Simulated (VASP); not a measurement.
VASP runs on SiSe₂ (space group Ibam) share one base input (PBE GGA, plane waves, VASP's PBE PAW potentials (set 64)) and change the settings named in each case.

**KPOINTS**
```
Automatic mesh
0
Gamma
3 3 3
0 0 0
```

INCAR:
```
! general
SYSTEM =SiSe2
PREC   =Accurate
ENCUT  =300
LREAL  =.FALSE.
LASPH  =.TRUE.

! electronic loop
EDIFF  =1E-6
NELM   =100
ALGO   =Normal
LMAXMIX=4

! smearing
ISMEAR =0
SIGMA  =0.01

! functional
GGA    =PE

! ions
ISIF   =2

! output
LWAVE  =.FALSE.
LCHARG =.FALSE.
```

POSCAR:
```
SiSe2
1.0
 -3.3559770000   4.7487800000   2.9508110000
  3.3559770000  -4.7487800000   2.9508110000
  3.3559770000   4.7487800000  -2.9508110000
Si Se
2 4
Cart
 -0.0000000000   0.0000000000   4.4262165000
  0.0000000000   0.0000000000   1.4754055000
  1.2703715336  -1.2001116816   2.9508110000
  2.0856054664   5.9488916816   0.0000000000
  1.2703715336   1.2001116816  -0.0000000000
  2.0856054664   3.5486683184   2.9508110000
```

POTCAR, in this order: Si Se (PBE.64 set). Program: vasp_std.

```json
[
 {"change": "base run", "E(σ→0) (eV/atom)": "-4.5868", "pressure (GPa)": "1.34"},
 {"change": "GGA removed, POTCAR Si Se (LDA.64 set)", "E(σ→0) (eV/atom)": "-5.1027", "pressure (GPa)": "-1.32"},
 {"change": "GGA_COMPAT = .FALSE., LNONCOLLINEAR = .TRUE., LSORBIT = .TRUE., MAGMOM = 0.0 0.0 0.0 0.0 0.0 0.0 0.0 0.0 0.0 0.0 0.0 0.0 0.0 0.0 0.0 0.0 0.0 0.0, program vasp_ncl", "E(σ→0) (eV/atom)": "-4.5995", "pressure (GPa)": "1.38"},
 {"change": "KPOINTS 5×5×5 Γ-centred mesh", "E(σ→0) (eV/atom)": "-4.5861", "pressure (GPa)": "1.36"}
]
```
 Energies of different potentials or functionals have different zeros. The pressures include the Pulay stress of the 300 eV cutoff, which was not converged for stress, so their absolute values are rough.

The structure comes from a computed database's SiSe2 entry; how it stands against other phases isn't given here. The cell was not relaxed at this level, its lattice was scaled by up to 2.5 %.
